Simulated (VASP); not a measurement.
# GaP(110): relaxation, ionisation energy and affinity

Where do the bulk band edges lie against the vacuum outside GaP(110)? The crystal is strained by +4 % in the plane, against this functional's own lattice.

Program: VASP 6.6.1. Level of theory: PBE; plane waves and PAW (Ga, P), in the first sound run; inputs show where later runs differ. Results are calculated unless marked as measured.

Report form: the programs' logs are mostly left out.

## 1. The starting structure

It takes space group F-43m (No. 216, cubic). Conventional cell: a = 5.450 Å, b = 5.450 Å, c = 5.450 Å, α = 90.00°, β = 90.00°, γ = 90.00°. Nearest to Ga lie 4 P at 2.36 Å. Nearest to P lie 4 Ga at 2.36 Å. Farther neighbours are not listed.

## 2. Relaxing the bulk crystal

The later steps need the crystal at this functional's own lattice; a raised cutoff keeps the stress reliable while the cell changes.

Input file INCAR:

```
SYSTEM = GaP
PREC = Accurate
ENCUT = 350
EDIFF = 1E-06
NELM = 120
ISMEAR = 0
SIGMA = 0.03
LREAL = .FALSE.
ALGO = Normal
GGA = PE
NBANDS = 10
LORBIT = 11
LWAVE = .FALSE.
LCHARG = .FALSE.
KPAR = 4
IBRION = 2
NSW = 40
ISIF = 3
EDIFFG = -0.02
POTIM = 0.4
```

Input file POSCAR:

```
GaP
1.0
    0.0000000000      2.7250000000      2.7250000000
    2.7250000000      0.0000000000      2.7250000000
    2.7250000000      2.7250000000      0.0000000000
Ga P
1 1
Direct
    0.0000000000      0.0000000000      0.0000000000
    0.2500000000      0.2500000000      0.2500000000
```

Input file KPOINTS:

```
Automatic mesh
0
Gamma
6 6 6
0 0 0
```

Potentials, in the order of the species: Ga and P (PBE family, release 64).

Started as:

```sh
$ mpirun -np 4 vasp_std
```

It took 2.6 s on 4 MPI ranks of Intel Xeon 6975P-C (Granite Rapids), shared host; peak memory 0.5 GiB.

The data set Ga keeps the semicore shell frozen, which is cheaper and a little less accurate. The run keeps the 24 symmetry operations of its start, so it cannot find a distortion of lower symmetry.

The steps of the relaxation:

```tsv
step	energy less that of the first step (eV)	largest force (eV/Å)	pressure (GPa)	volume (Å³)
1	0.0000	0.0000	4.06	40.47
2	-0.0213	0.0000	-0.98	42.92
3	-0.0230	0.0000	0.01	42.37
```

```tsv
conventional cell, symmetrised	before	after	change
a (Å)	5.450	5.534	+1.5 %
b (Å)	5.450	5.534	+1.5 %
c (Å)	5.450	5.534	+1.5 %
volume (Å³/atom)	20.23	21.18	+4.7 %
```

The relaxed structure:

```xyz
2
Lattice="0.0000 2.7670 2.7670 2.7670 0.0000 2.7670 2.7670 2.7670 0.0000" Properties=species:S:1:pos:R:3 pbc="T T T"
Ga    0.0000    0.0000    0.0000
P     1.3835    1.3835    1.3835
```

This step gave:

```yaml
electronic_cycles: 25
electrons: 8
free_energy_toten: -9.090 eV
fermi_energy: 3.127 eV
```

The run ended after 3 ionic steps, 0.023 eV below its first step, once forces and stress met EDIFFG = -0.02.

## 3. Band edges of the bulk

A static run of the unstrained bulk, for comparison; the line-up uses the strained bulk below.

Input file INCAR:

```
SYSTEM = GaP
PREC = Normal
ENCUT = 320
EDIFF = 1E-06
NELM = 120
ISMEAR = 0
SIGMA = 0.03
LREAL = .FALSE.
ALGO = Normal
GGA = PE
NBANDS = 10
LORBIT = 11
LWAVE = .FALSE.
LCHARG = .FALSE.
KPAR = 4
```

Input file POSCAR:

```
GaP
1.0
    0.0000000000      2.7669537234      2.7669537234
    2.7669537234      0.0000000000      2.7669537234
    2.7669537234      2.7669537234      0.0000000000
Ga P
1 1
Direct
    0.0000000000      0.0000000000      0.0000000000
    0.2500000000      0.2500000000      0.2500000000
```

Input file KPOINTS:

```
Automatic mesh
0
Gamma
14 14 14
0 0 0
```

Started as:

```sh
$ mpirun -np 4 vasp_std
```

Wall time 2.2 s (4 MPI ranks); peak memory 0.49 GiB; 6.4 s of CPU time.

The gap is read on the k-mesh alone, so it is an upper bound where the band edges lie off the mesh.

Numbers from this step:

| Item | Value |
| --- | --- |
| electronic cycles | 13 |
| free energy (TOTEN) | -9.106 eV |
| Fermi energy | 3.119 eV |
| metallic | no |
| gap on the k-mesh | 1.515 eV |
| least direct gap on the k-mesh | 1.515 eV |

## 4. Relax the strained bulk along the normal

This step: PBE; plane waves and PAW (Ga, P); invented cell (VASP 6.6.1).

System of this step: GaP. Symmetry: Imm2, No. 44, orthorhombic system. The conventional cell has a = 3.913 Å, b = 4.070 Å, c = 5.755 Å, α = 90.00°, β = 90.00°, γ = 90.00°. Ga has 4 P at 2.43 to 2.49 Å nearest. Nearest to P lie 4 Ga at 2.43 to 2.49 Å. Farther neighbours are not listed.

With the plane strained, the crystal finds a new spacing along the normal.

Input file INCAR:

```
SYSTEM = GaP
PREC = Accurate
ENCUT = 420
EDIFF = 1E-06
NELM = 120
ISMEAR = 0
SIGMA = 0.03
LREAL = .FALSE.
ALGO = Normal
GGA = PE
NBANDS = 14
LORBIT = 11
LWAVE = .FALSE.
LCHARG = .FALSE.
KPAR = 4
IBRION = 2
NSW = 30
ISIF = 3
EDIFFG = -0.01
POTIM = 0.4
LATTICE_CONSTRAINTS = .FALSE. .FALSE. .TRUE.
```

Input file POSCAR:

```
GaP
1.0
    4.0695860214      0.0000000000      0.0000000000
    0.0000000000      5.7552637447      0.0000000000
    0.0000000000      0.0000000000      3.9130634821
Ga P
2 2
Direct
    0.0000000000      0.0000000000      0.0000000000
    0.5000000000      0.5000000000      0.5000000000
    0.0000000000      0.7500000000      0.5000000000
    0.5000000000      0.2500000000      0.0000000000
```

Input file KPOINTS:

```
Automatic mesh
0
Gamma
7 5 7
0 0 0
```

Started as:

```sh
$ mpirun -np 4 vasp_std
```

The job ended after 15 s (4 MPI ranks; peak memory 0.8 GiB).

The run keeps the 4 symmetry operations of its start, so it cannot find a distortion of lower symmetry.

Relaxation path:

```tsv
step	energy less that of the first step (eV)	largest force (eV/Å)	pressure (GPa)	volume (Å³)
1	0.0000	0.1671	-5.00	91.65
2	-0.0120	0.1277	-4.38	90.64
3	-0.0144	0.1039	-3.97	89.99
4	-0.0157	0.0113	-4.08	90.09
5	-0.0157	0.0015	-4.09	90.10
```

```tsv
cell as run	before	after	change
a (Å)	4.070	4.070	-0.0 %
b (Å)	5.755	5.755	-0.0 %
c (Å)	3.913	3.847	-1.7 %
volume (Å³/atom)	22.91	22.52	-1.7 %
```

The atoms that moved most (Å, as changes of fractional coordinates times the final cell):

```tsv
atom	dx	dy	dz	length
P3	0.000	-0.016	0.000	0.016
Ga2	0.000	0.016	0.000	0.016
Ga1	0.000	0.016	0.000	0.016
P4	0.000	-0.016	0.000	0.016
```

Final coordinates:

```xyz
4
Lattice="4.0696 0.0000 0.0000 0.0000 5.7553 0.0000 0.0000 0.0000 3.8467" Properties=species:S:1:pos:R:3 pbc="T T T"
Ga    0.0000    0.0164    0.0000
Ga    2.0348    2.8940    1.9234
P     0.0000    4.3001    1.9234
P     2.0348    1.4224    0.0000
```

This step gave:

```
electronic cycles   : 35
electrons           : 16
free energy (TOTEN) : -18.07 eV
Fermi energy        : 2.861 eV
gap on the k-mesh   : 0.7068 eV
```

The run ended after 5 ionic steps, 0.016 eV below its first step, once forces and stress met EDIFFG = -0.01.

No direct gap is given, since this cell folds other wave vectors onto the zone centre.

## 5. Band edges of the strained bulk

The strained bulk gives the band edges and core potentials for the line-up.

Input file INCAR:

```
SYSTEM = GaP
PREC = Normal
ENCUT = 320
EDIFF = 1E-06
NELM = 120
ISMEAR = 0
SIGMA = 0.03
LREAL = .FALSE.
ALGO = Normal
GGA = PE
NBANDS = 14
LORBIT = 11
LWAVE = .FALSE.
LCHARG = .FALSE.
KPAR = 4
```

Input file POSCAR:

```
GaP
1.0
    4.0695860214      0.0000000000      0.0000000000
    0.0000000000      5.7552637447      0.0000000000
    0.0000000000      0.0000000000      3.8467025508
Ga P
2 2
Direct
    0.0000000000      0.0028465555      0.0000000000
    0.5000000000      0.5028465555      0.5000000000
    0.0000000000      0.7471534445      0.5000000000
    0.5000000000      0.2471534445      0.0000000000
```

Input file KPOINTS:

```
Automatic mesh
0
Gamma
11 8 11
0 0 0
```

Started as:

```sh
$ mpirun -np 4 vasp_std
```

It took 7.6 s on 4 MPI ranks; peak memory 0.83 GiB; 28 s of CPU time.

This step gave:

* electronic cycles: 14
* free energy (TOTEN): -18.08 eV
* Fermi energy: 2.819 eV
* gap on the k-mesh: 0.7074 eV

No direct gap is given, since this cell folds other wave vectors onto the zone centre.

## 6. Surface relaxation

This step: PBE; plane waves and PAW (Ga, P) (VASP 6.6.1).

System of this step: GaP(110). The cell holds 18 atoms: 9 Ga and 9 P. Its edges and angles: a = 4.070 Å, b = 5.755 Å, c = 31.387 Å, α = 90.0°, β = 90.0°, γ = 90.0°. It derives from GaP. 9 layers, strained by +4 % in the plane. Vacuum lies along c.

All atoms relax at the fixed cell.

Input file INCAR:

```
SYSTEM = GaP
PREC = Normal
ENCUT = 320
EDIFF = 1E-05
NELM = 120
ISMEAR = 0
SIGMA = 0.03
LREAL = Auto
ALGO = Fast
GGA = PE
NBANDS = 54
LORBIT = 11
LWAVE = .FALSE.
LCHARG = .FALSE.
KPAR = 2
NCORE = 2
IBRION = 2
NSW = 60
ISIF = 2
EDIFFG = -0.03
POTIM = 0.4
MAXMIX = 40
IDIPOL = 3
LDIPOL = .TRUE.
DIPOL = 0.5 0.5 0.5
```

Input file POSCAR:

```
GaP
1.0
    4.0695860214      0.0000000000      0.0000000000
    0.0000000000      5.7552637447      0.0000000000
    0.0000000000      0.0000000000     31.3868102032
Ga P
9 9
Direct
    0.0000000000      0.0000000000      0.2548841400
    0.5000000000      0.5000000000      0.3161631000
    0.0000000000      0.0000000000      0.3774420700
    0.5000000000      0.5000000000      0.4387210300
    0.0000000000      0.0000000000      0.5000000000
    0.5000000000      0.5000000000      0.5612789700
    0.0000000000      0.0000000000      0.6225579300
    0.5000000000      0.5000000000      0.6838369000
    0.0000000000      0.0000000000      0.7451158600
    0.0000000000      0.7500000000      0.3161631000
    0.5000000000      0.2500000000      0.2548841400
    0.0000000000      0.7500000000      0.4387210300
    0.5000000000      0.2500000000      0.3774420700
    0.0000000000      0.7500000000      0.5612789700
    0.5000000000      0.2500000000      0.5000000000
    0.0000000000      0.7500000000      0.6838369000
    0.5000000000      0.2500000000      0.6225579300
    0.5000000000      0.2500000000      0.7451158600
```

Input file KPOINTS:

```
Automatic mesh
0
Gamma
6 4 1
0 0 0
```

Started as:

```sh
$ mpirun -np 4 vasp_std
```

Elapsed: 2.9 min, on 4 MPI ranks; peak memory 0.96 GiB; 12 min of CPU time.

The steps of the relaxation:

```tsv
step	energy less that of the first step (eV)	largest force (eV/Å)
1	0.0000	2.2002
2	-0.5908	1.7198
3	-0.9762	1.0540
4	-0.9849	0.9978
5	-1.2382	0.7091
6	-1.4653	0.4457
7	-1.4713	0.5153
8	-1.5408	0.2094
9	-1.5409	0.2055
10	-1.5575	0.1486
11	-1.5618	0.1716
12	-1.5715	0.0839
13	-1.5727	0.1041
14	-1.5773	0.0638
15	-1.5769	0.1450
16	-1.5783	0.0780
17	-1.5823	0.0719
18	-1.5845	0.0937
19	-1.5871	0.0514
20	-1.5880	0.0433
21	-1.5887	0.0180
```

The atoms that moved most (Å):

```tsv
atom	dx	dy	dz	length
Ga1	0.000	0.352	0.473	0.590
Ga9	0.000	0.352	-0.473	0.590
P18	0.000	0.037	0.145	0.149
P11	0.000	0.037	-0.145	0.149
P16	0.000	-0.098	0.002	0.098
P10	0.000	-0.098	-0.002	0.098
Ga8	0.000	-0.051	0.072	0.088
Ga2	0.000	-0.051	-0.072	0.088
```

The relaxed structure:

```cif
data_structure
_symmetry_space_group_name_H-M 'P 1'
_symmetry_Int_Tables_number 1
_cell_length_a 4.0696
_cell_length_b 5.7553
_cell_length_c 31.3868
_cell_angle_alpha 90.000
_cell_angle_beta 90.000
_cell_angle_gamma 90.000
_cell_volume 735.13
loop_
_atom_site_label
_atom_site_type_symbol
_atom_site_fract_x
_atom_site_fract_y
_atom_site_fract_z
_atom_site_occupancy
Ga1 Ga 0.00000 0.06119 0.26996 1
Ga2 Ga 0.50000 0.49117 0.31387 1
Ga3 Ga 0.00000 0.99459 0.37785 1
Ga4 Ga 0.50000 0.49326 0.43834 1
Ga5 Ga 0.00000 0.99457 0.50000 1
Ga6 Ga 0.50000 0.49326 0.56166 1
Ga7 Ga 0.00000 0.99459 0.62215 1
Ga8 Ga 0.50000 0.49117 0.68613 1
Ga9 Ga 0.00000 0.06119 0.73004 1
P10 P 0.00000 0.73293 0.31609 1
P11 P 0.50000 0.25642 0.25027 1
P12 P 0.00000 0.73805 0.43874 1
P13 P 0.50000 0.24044 0.37683 1
P14 P 0.00000 0.73805 0.56126 1
P15 P 0.50000 0.23933 0.50000 1
P16 P 0.00000 0.73293 0.68391 1
P17 P 0.50000 0.24044 0.62317 1
P18 P 0.50000 0.25642 0.74973 1
```

Numbers from this step:

```yaml
electronic_cycles: 171
electrons: 72
free_energy_toten: -79.2863 eV
fermi_energy: -0.9818 eV
dipole_moment: 0, 0, 0 e·Å
gap_on_the_k_mesh: 1.216 eV
least_direct_gap_on_the_k_mesh: 1.216 eV
```

The run ended after 21 ionic steps, 1.589 eV below its first step, once the forces on the free atoms met EDIFFG = -0.03.

## 7. Vacuum level and density of states

A static run writes the electrostatic potential without exchange and correlation (LVHAR), which is flat in the vacuum and gives the level to count from. The dipole correction cancels the field that unlike faces would set up across the vacuum.

Input file INCAR:

```
SYSTEM = GaP
PREC = Normal
ENCUT = 320
EDIFF = 1E-06
NELM = 120
ISMEAR = 0
SIGMA = 0.03
LREAL = Auto
ALGO = Fast
GGA = PE
NBANDS = 54
LORBIT = 11
LWAVE = .FALSE.
LCHARG = .TRUE.
KPAR = 2
IDIPOL = 3
LDIPOL = .TRUE.
DIPOL = 0.5 0.5 0.5
LVHAR = .TRUE.
LVACPOTAV = .TRUE.
NEDOS = 1500
```

Input file POSCAR:

```
GaP
1.0
    4.0695860214      0.0000000000      0.0000000000
    0.0000000000      5.7552637447      0.0000000000
    0.0000000000      0.0000000000     31.3868102032
Ga P
9 9
Direct
    0.0000000000      0.0611901089      0.2699608967
    0.5000000000      0.4911691152      0.3138717949
    0.0000000000      0.9945870968      0.3778527131
    0.5000000000      0.4932598081      0.4383368570
    0.0000000000      0.9945689728      0.5000000000
    0.5000000000      0.4932598081      0.5616631430
    0.0000000000      0.9945870968      0.6221472869
    0.5000000000      0.4911691152      0.6861282051
    0.0000000000      0.0611901089      0.7300391033
    0.0000000000      0.7329315669      0.3160939173
    0.5000000000      0.2564219921      0.2502696042
    0.0000000000      0.7380508249      0.4387449689
    0.5000000000      0.2404393690      0.3768340103
    0.0000000000      0.7380508249      0.5612550311
    0.5000000000      0.2393312636      0.5000000000
    0.0000000000      0.7329315669      0.6839060827
    0.5000000000      0.2404393690      0.6231659897
    0.5000000000      0.2564219921      0.7497303958
```

KPOINTS is that of step 6.

Input file KPOINTS_OPT:

```
Line mode
14
Line-mode
Reciprocal
  0.00000000   0.00000000   0.00000000 GAMMA
  0.50000000   0.00000000   0.00000000 X

  0.50000000   0.00000000   0.00000000 X
  0.50000000   0.50000000   0.00000000 S

  0.50000000   0.50000000   0.00000000 S
  0.00000000   0.50000000   0.00000000 Y

  0.00000000   0.50000000   0.00000000 Y
  0.00000000   0.00000000   0.00000000 GAMMA

  0.00000000   0.00000000   0.00000000 GAMMA
  0.50000000   0.50000000   0.00000000 S
```

Started as:

```sh
$ mpirun -np 4 vasp_std
```

The job ended after 90 s (4 MPI ranks; peak memory 1.2 GiB; 5.9 min of CPU time).

This step gave:

```yaml
electronic_cycles: 25
fermi_energy: -1.027 eV
least_gap_on_mesh_and_path: 1.207 eV
least_direct_gap_on_mesh_and_path: 1.216 eV
vacuum_levels: 4.336, 4.336 eV
ionisation_potentials_of_the_upper_and_lower_face: 5.481, 5.481 eV
electron_affinities_of_the_upper_and_lower_face: 4.274, 4.274 eV
```

(Part 1 of 2 ends here.)

[Lines on the potential files, build, host, timing and source positions are cut from VASP's logs without a mark.]

[Logs are printed without paths, hosts, clocks, repeated set-up lines and the standing remarks that a program may print on its own settings, such as how far it seeks lower states.]

[Hosts, paths, dates, database ids (printed as entryN), source tags and the programs' standing remarks are cut or masked in the printed files.]

[Runs that stopped without an error message from VASP are left out.]

[In band tables of VASP the shares of atoms and orbitals are scaled to a sum of 1 inside the atoms' spheres.]
